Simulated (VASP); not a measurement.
# VMo2S4 (P4mm) in VASP: a series of runs

VMo2S4 is run at these levels: PBE; tasks: single point.

Everything below comes from runs of VASP 6.6.1. Logs are shortened: lines on timing, memory, paths and dates and some standing lists are left out, and cuts for length are marked.

## Step 1: The cell of the first run

It takes space group P4mm (No. 99, tetragonal). The conventional cell has a = 4.241 Å, b = 4.241 Å, c = 7.448 Å, α = 90.00°, β = 90.00°, γ = 90.00°. V (site symmetry 4mm) has 2 Mo at 2.04 to 2.70 Å and 4 S at 2.36 Å within 2.7 Å. Mo (site symmetry 4mm) has 8 S at 2.58 to 2.70 Å and 1 V at 2.70 Å and 1 Mo at 2.72 Å within 3.4 Å. Mo (site symmetry 4mm) has 1 V at 2.04 Å and 4 S at 2.46 Å and 1 Mo at 2.72 Å within 2.8 Å. S (site symmetry 2mm) has 4 Mo at 2.46 to 2.58 Å and 5 S at 3.00 to 3.13 Å within 3.3 Å. Within 3.2 Å of S (site symmetry 2mm) lie 2 V at 2.36 Å and 2 Mo at 2.70 Å and 5 S at 3.00 to 3.13 Å.

The cell was built from a structure type or drawn by symmetry, and may not be a known phase.

## Step 2: Single point, PBE

The input, INCAR:

```
SYSTEM = VMo2S4
PREC     = Accurate       ! precision mode
ENCUT    = 500            ! plane-wave cutoff, eV
EDIFF    = 1E-6           ! SCF threshold, eV
ISMEAR   = 0              ! smearing method
SIGMA    = 0.1            ! smearing width, eV
LREAL    = .FALSE.        ! projectors in reciprocal space
LASPH    = .TRUE.         ! aspherical terms in the spheres
NELM     = 120            ! most SCF steps
ALGO     = Normal         ! electronic algorithm
ISIF     = 2              ! what is computed and relaxed
LWAVE    = .FALSE.        ! write WAVECAR
LCHARG   = .TRUE.         ! write CHGCAR
GGA      = PE             ! functional
LELF     = .TRUE.         ! ELF
LVHAR    = .TRUE.       
NBANDS   = 42             ! bands
GGA_COMPAT= .FALSE.
```

The input, KPOINTS:

```
Automatic mesh
0
G
  10 10 6
  0 0 0
```

The input, POSCAR:

```
VMo2S4
1.0
    4.2414241205      0.0000000000      0.0000000000
    0.0000000000      4.2414241205      0.0000000000
    0.0000000000      0.0000000000      7.4482974071
V Mo S
1 2 4
Direct
    0.0000000000      0.0000000000      0.1980307821
    0.0000000000      0.0000000000      0.8360144308
    0.0000000000      0.0000000000      0.4713379582
    0.0000000000      0.5000000000      0.6396830099
    0.5000000000      0.0000000000      0.6396830099
    0.0000000000      0.5000000000      0.0599599646
    0.5000000000      0.0000000000      0.0599599646
```

Potentials or basis: VASP PAW PBE potentials, release 64 (V_sv, Mo_sv, S).

Run with:

```bash
$ cat potpaw_PBE.64/V_sv/POTCAR potpaw_PBE.64/Mo_sv/POTCAR potpaw_PBE.64/S/POTCAR > POTCAR
$ mpirun -np 1 vasp_std > vasp.out
```

OUTCAR:

```text
SYSTEM = VMo2S4
   PREC = Accurate
   ENCUT = 500
   EDIFF = 1E-6
   ISMEAR = 0
   LREAL = .FALSE.
   LASPH = .TRUE.
   NELM = 120
   ISIF = 2
   GGA = PE

 ion  position               nearest neighbor table
   1  0.000  0.000  0.198-   3 2.04   6 2.36   7 2.36   6 2.36   7 2.36   2 2.70
   2  0.000  0.000  0.836-   4 2.58   5 2.58   4 2.58   5 2.58   1 2.70   6 2.70   6 2.70   7 2.70
                             7 2.70   3 2.72
   3  0.000  0.000  0.471-   1 2.04   4 2.46   5 2.46   4 2.46   5 2.46   2 2.72
   4  0.000  0.500  0.640-   3 2.46   3 2.46   2 2.58   2 2.58
   5  0.500  0.000  0.640-   3 2.46   3 2.46   2 2.58   2 2.58
   6  0.000  0.500  0.060-   1 2.36   1 2.36   2 2.70   2 2.70
   7  0.500  0.000  0.060-   1 2.36   1 2.36   2 2.70   2 2.70

  LATTYP: Found a simple tetragonal cell.
 ALAT       =     4.2414241205
 C/A-ratio  =     1.7560840877

  Lattice vectors:

 A1 = (   4.2414241205,   0.0000000000,   0.0000000000)
 A2 = (   0.0000000000,   4.2414241205,   0.0000000000)
 A3 = (   0.0000000000,   0.0000000000,   7.4482974071)

Analysis of symmetry for initial positions (statically):
=====================================================================
 Subroutine PRICEL returns:
 Original cell was already a primitive cell.

 Routine SETGRP: Setting up the symmetry group for a
 simple tetragonal supercell.

 Subroutine GETGRP returns: Found  8 space group operations
 (whereof  8 operations were pure point group operations)
 out of a pool of 16 trial point group operations.

The static configuration has the point symmetry C_4v.

Analysis of symmetry for dynamics (positions and initial velocities):
=====================================================================
 Subroutine PRICEL returns:
 Original cell was already a primitive cell.

 Routine SETGRP: Setting up the symmetry group for a
 simple tetragonal supercell.

 Subroutine GETGRP returns: Found  8 space group operations
 (whereof  8 operations were pure point group operations)
 out of a pool of 16 trial point group operations.

The dynamic configuration has the point symmetry C_4v.

 Subroutine INISYM returns: Found  8 space group operations
 (whereof  8 operations are pure point group operations),
 and found     1 'primitive' translations

----------------------------------------------------------------------------------------
[... 101 lines left out ...]
   ENCUT  =  500.0 eV  36.75 Ry    6.06 a.u.   7.73  7.73 13.58*2*pi/ulx,y,z
   NELM   =    120;   NELMIN=  2; NELMDL= -5     # of ELM steps
   EDIFF  = 0.1E-05   stopping-criterion for ELM
   LREAL  =      F    real-space projection
   EDIFFG = 0.1E-04   stopping-criterion for IOM
   NSW    =      0    number of steps for IOM
   IBRION =     -1    ionic relax: 0-MD 1-quasi-New 2-CG
   NFREE  =      0    steps in history (QN), initial steepest desc. (CG)
   ISIF   =      2    stress and relaxation
   ISYM   =      2    0-nonsym 1-usesym 2-fastsym
   POTIM  = 0.5000    time-step for ionic-motion
   TEBEG  =    0.0;   TEEND  =   0.0 temperature during run
   PSTRESS=    0.0 pullay stress
   NELECT =      65.0000    total number of electrons
   NUPDOWN=      -1.0000    fix difference up-down
   EMIN   =  10.00;   EMAX   =-10.00  energy-range for DOS
   EFERMI =   0.00;   METHOD = LEGACY
   ISMEAR =     0;   SIGMA  =   0.10  broadening in eV -4-tet -1-fermi 0-gaus
   EFERMI_NEDOS =   21; number of points for ismear=-14 and -15
   IALGO  =     38    algorithm
   IMIX   =      4    mixing-type and parameters
     AMIX     =   0.40;   BMIX     =  1.00
     AMIX_MAG =   1.60;   BMIX_MAG =  1.00
  volume/ion in A,a.u.               =      19.14       129.18
  Fermi-wavevector in a.u.,A,eV,Ry     =   1.286330  2.430812 22.512819  1.654645
  Thomas-Fermi vector in A             =   2.418411
   LORBIT       =      0    0 simple, 1 ext, 2 COOP (PROOUT), +10 PAW based schemes
   GGA     = PE    functional components
   LHFCALC =     F    Hartree Fock is set to
   AEXX    =    0.0000 exact exchange contribution
   IVDW    =     0    specifies the selected vdW correction
   LEPSILON=     F    determine dielectric tensor
   LRPA    =     F    only Hartree local field effects (RPA)
 non-spin polarized calculation
 Gauss-broadening in eV      SIGMA  =   0.10
  energy-cutoff  :      500.00
  volume of cell :      133.99
 maximum number of plane-waves:      3444
 NGX is ok and might be reduce to    32
   NGX = 15   NGY = 15   NGZ = 27

 number of electron      65.0000017 magnetization

 Free energy of the ion-electron system (eV)
  ---------------------------------------------------
  ext. energy  EPLUGINS =         0.00000000
  ---------------------------------------------------
  free energy    TOTEN  =       -45.65996266 eV

  energy without entropy =      -45.64045280  energy(sigma->0) =      -45.65020773

 E-fermi :   6.6423     XC(G=0): -10.3997

 val. band max:        6.6409611517   @ k =   0.4000   0.0000   0.5000
 cond. band min:       6.6425232061   @ k =   0.4000   0.3000   0.5000
 fundamental gap:      0.0015620544
 Fermi energy:         6.6422981108

 k-point     1 :       0.0000    0.0000    0.0000
  band No.  band energies     occupation
      1     -57.4379      2.00000
      2     -54.9136      2.00000
      3     -54.1229      2.00000
      4     -31.8040      2.00000
      5     -31.3875      2.00000
      6     -31.3875      2.00000
[... 1069 lines left out ...]
     41       9.8268      0.00000
     42      10.1695      0.00000

 [... further k-points ...]
[... 5 lines left out ...]
  --------------------------------------------------------------------------------------
  -------------------------------------------------------------------------------------
  Total       -0.0406071     -0.0406071      1.0957955      0.0000000      0.0000000      0.0000000
  in kB       -0.4855486     -0.4855486     13.1026666      0.0000000      0.0000000      0.0000000
  external PRESSURE =       4.0438565 kB  Pullay stress =       0.0000000 kB

 VOLUME and BASIS-vectors are now :
 -----------------------------------------------------------------------------
  energy-cutoff  :      500.00
  volume of cell :      133.99
      direct lattice vectors                 reciprocal lattice vectors
     4.241424120  0.000000000  0.000000000     0.235769867  0.000000000  0.000000000
     0.000000000  4.241424120  0.000000000     0.000000000  0.235769867  0.000000000
     0.000000000  0.000000000  7.448297407     0.000000000  0.000000000  0.134258871

 POSITION                                       TOTAL-FORCE (eV/Angst)
 -----------------------------------------------------------------------------------
      0.00000      0.00000      1.47499        -0.000000      0.000000     -0.590230
      0.00000      0.00000      6.22688        -0.000000     -0.000000      0.010987
      0.00000      0.00000      3.51067        -0.000000      0.000000      0.589107
      0.00000      2.12071      4.76455         0.000000      0.000000     -0.002307
      2.12071      0.00000      4.76455         0.000000      0.000000     -0.002307
      0.00000      2.12071      0.44660        -0.000000      0.000000     -0.002625
      2.12071      0.00000      0.44660         0.000000      0.000000     -0.002625
 -----------------------------------------------------------------------------------
    total drift:                                0.000000      0.000000      0.000977

  FREE ENERGIE OF THE ION-ELECTRON SYSTEM (eV)
  ---------------------------------------------------
  free  energy   TOTEN  =       -45.6599626606 eV

  energy  without entropy=      -45.6404527996  energy(sigma->0) =      -45.65020773
```

OSZICAR:

```text
N       E                     dE             d eps       ncg     rms          rms(c)
DAV:   1     0.671951378828E+03    0.67195E+03   -0.35489E+04  7720   0.144E+03
DAV:   2    -0.458950452073E+01   -0.67654E+03   -0.64924E+03  7928   0.419E+02
DAV:   3    -0.482087843584E+02   -0.43619E+02   -0.41536E+02  9312   0.991E+01
[... 11 lines left out ...]
DAV:  15    -0.456599422525E+02   -0.17889E-04   -0.19169E-04  8178   0.744E-02    0.413E-02
DAV:  16    -0.456599546882E+02   -0.12436E-04   -0.22233E-05  7618   0.239E-02    0.203E-02
DAV:  17    -0.456599606551E+02   -0.59669E-05   -0.72261E-06  6996   0.122E-02    0.679E-03
DAV:  18    -0.456599623645E+02   -0.17094E-05   -0.24828E-06  6262   0.641E-03    0.219E-03
DAV:  19    -0.456599626606E+02   -0.29608E-06   -0.54074E-07  4270   0.373E-03
   1 F= -.45659963E+02 E0= -.45650208E+02  d E =-.195099E-01
```

stdout:

```text
POSCAR found type information on POSCAR V MoS
 POSCAR found :  3 types and       7 ions
 scaLAPACK will be used
 LDA part: xc-table for (Slater+PW92), standard interpolation
 POSCAR, INCAR and KPOINTS ok, starting setup
 FFT: planning ... GRIDC
 FFT: planning ... GRID_SOFT
 FFT: planning ... GRID
 WAVECAR not read
 entering main loop
```

Run time: 15 min. Hardware: 1 thread of Intel Xeon 8259CL, shared host; peak memory 0.49 GiB.

Results:

| Item | Value |
| --- | --- |
| Free energy | -45.6600 eV |
| Pressure | 0.4 GPa |
| Largest force | 0.590 eV/Å |
| Band gap on the k mesh | zero (an odd number of electrons rules out a gap without spin polarisation) |

Forces on the atoms (eV/Å):
```
V    0.000  0.000 -0.590
Mo   0.000  0.000  0.011
Mo   0.000  0.000  0.589
S    0.000  0.000 -0.002
S    0.000  0.000 -0.002
S    0.000  0.000 -0.003
S    0.000  0.000 -0.003
```

Levels at points of the mesh, in eV from the Fermi level:
```csv
k point,band 30,band 31,band 32,band 33,band 34,band 35
"(0.00, 0.00, 0.00)",-0.80,-0.12,0.28,0.28,0.39,0.71
"(0.50, 0.00, 0.00)",-1.98,-0.55,-0.45,-0.45,1.12,1.17
"(0.50, 0.50, 0.00)",-1.26,-0.66,-0.07,0.86,1.02,1.02
"(0.00, 0.00, 0.50)",-0.76,-0.76,-0.59,-0.51,-0.51,0.69
"(0.50, 0.00, 0.50)",-1.78,-1.26,-0.95,-0.03,0.24,0.77
"(0.50, 0.50, 0.50)",-1.05,-0.63,-0.24,0.25,0.88,1.17
```

Caveat: atoms lie so close that the PAW spheres overlap strongly, which falsifies energies and pressures; the run has no spin polarisation. With open d or f shells a metallic result of PBE can be an artefact of self-interaction; +U or a hybrid may open a gap.

## Step 3: Single point, PBE, collinear spin, ferromagnetic start

This run uses another cell than the first one, of 20.28 Å³/atom.

The input, INCAR:

```
SYSTEM = VMo2S4
  PREC = Accurate
  ENCUT = 500
  EDIFF = 1E-6
  ISMEAR = 0
  SIGMA = 0.1
  LREAL = .False.
  LASPH = .True.
  NELM = 200
  ALGO = Normal
  ISIF = 2
  LWAVE = .False.
  LCHARG = .True.
  ISPIN = 2
  MAGMOM = 2 1 1 0 0 0 0
  LORBIT = 11
  LMAXMIX = 4
  GGA = PE
  LELF = .True.
  LVHAR = .True.
  NBANDS = 46
  GGA_COMPAT = .False.
```

The input, KPOINTS:

```
Automatic mesh
0
Gamma
  4 4 4
  0 0 0
```

The input, POSCAR:

```
VMo2S4
1.0
    4.3668342071      0.0000000000      0.0000000000
    0.0000000000      4.3668342071      0.0000000000
    0.0000000000      0.0000000000      7.4444229228
V Mo S
1 2 4
Direct
    0.0000000000      0.0000000000      0.1988499230
    0.0000000000      0.0000000000      0.8474900252
    0.0000000000      0.0000000000      0.4825344944
    0.0000000000      0.5000000000      0.6124419104
    0.5000000000      0.0000000000      0.6124419104
    0.0000000000      0.5000000000      1.0754554283
    0.5000000000      0.0000000000      1.0754554283
```

Potentials or basis: VASP PAW PBE potentials, release 64 (V_sv, Mo_sv, S).

Run with:

```bash
$ cat potpaw_PBE.64/V_sv/POTCAR potpaw_PBE.64/Mo_sv/POTCAR potpaw_PBE.64/S/POTCAR > POTCAR
$ mpirun -np 1 vasp_std > vasp.out
```

It took 12 min on 1 thread of Intel Xeon 8259CL, shared host; peak memory 0.37 GiB.

Results (log left out):

- Free energy: -45.3334 eV
- Pressure: -2.2 GPa
- Largest force: 0.523 eV/Å
- Net moment: 0.00 μB per cell
- Valence electrons inside the program's atomic spheres: V 11.84; Mo 12.06, 12.73; S 3.68

Forces on the atoms (eV/Å):
```
V    0.000  0.000  0.037
Mo   0.000  0.000  0.124
Mo   0.000  0.000 -0.263
S    0.000  0.000  0.523
S    0.000  0.000  0.523
S    0.000  0.000 -0.472
S    0.000  0.000 -0.472
```

Stress tensor (GPa, compression positive):
```
-2.02  0.00  0.00
 0.00 -2.02  0.00
 0.00  0.00 -2.59
```

Levels at points of the mesh, in eV from the Fermi level:
Spin up:
| k point | band 29 | band 30 | band 31 | band 32 | band 33 | band 34 | band 35 | band 36 |
| --- | --- | --- | --- | --- | --- | --- | --- | --- |
| (0.00, 0.00, 0.00) | -0.70 | -0.70 | -0.08 | 0.37 | 0.42 | 0.42 | 0.75 | 0.76 |
| (0.50, 0.00, 0.00) | -1.85 | -1.67 | -0.28 | -0.17 | -0.17 | 1.04 | 1.04 | 1.08 |
| (0.50, 0.50, 0.00) | -1.65 | -0.82 | -0.35 | 0.23 | 0.82 | 0.93 | 0.93 | 1.08 |
| (0.00, 0.00, 0.50) | -0.89 | -0.59 | -0.59 | -0.48 | -0.14 | -0.14 | 0.63 | 1.22 |
| (0.50, 0.00, 0.50) | -1.80 | -1.23 | -1.11 | -0.43 | 0.04 | 0.20 | 1.00 | 1.14 |
| (0.50, 0.50, 0.50) | -1.09 | -1.09 | -0.39 | -0.14 | 0.77 | 0.84 | 0.91 | 0.91 |
Spin down:
| k point | band 28 | band 29 | band 30 | band 31 | band 32 | band 33 | band 34 | band 35 | band 36 | band 37 |
| --- | --- | --- | --- | --- | --- | --- | --- | --- | --- | --- |
| (0.00, 0.00, 0.00) | -1.05 | -0.70 | -0.70 | -0.08 | 0.37 | 0.42 | 0.42 | 0.75 | 0.76 | 1.13 |
| (0.50, 0.00, 0.00) | -2.21 | -1.85 | -1.67 | -0.28 | -0.17 | -0.17 | 1.04 | 1.04 | 1.08 | 1.42 |
| (0.50, 0.50, 0.00) | -1.65 | -1.65 | -0.82 | -0.35 | 0.23 | 0.82 | 0.93 | 0.93 | 1.09 | 1.26 |
| (0.00, 0.00, 0.50) | -1.21 | -0.89 | -0.59 | -0.59 | -0.48 | -0.14 | -0.14 | 0.63 | 1.22 | 1.43 |
| (0.50, 0.00, 0.50) | -1.97 | -1.80 | -1.23 | -1.11 | -0.43 | 0.03 | 0.20 | 1.00 | 1.14 | 1.27 |
| (0.50, 0.50, 0.50) | -1.09 | -1.09 | -1.09 | -0.39 | -0.13 | 0.77 | 0.84 | 0.92 | 0.92 | 1.04 |
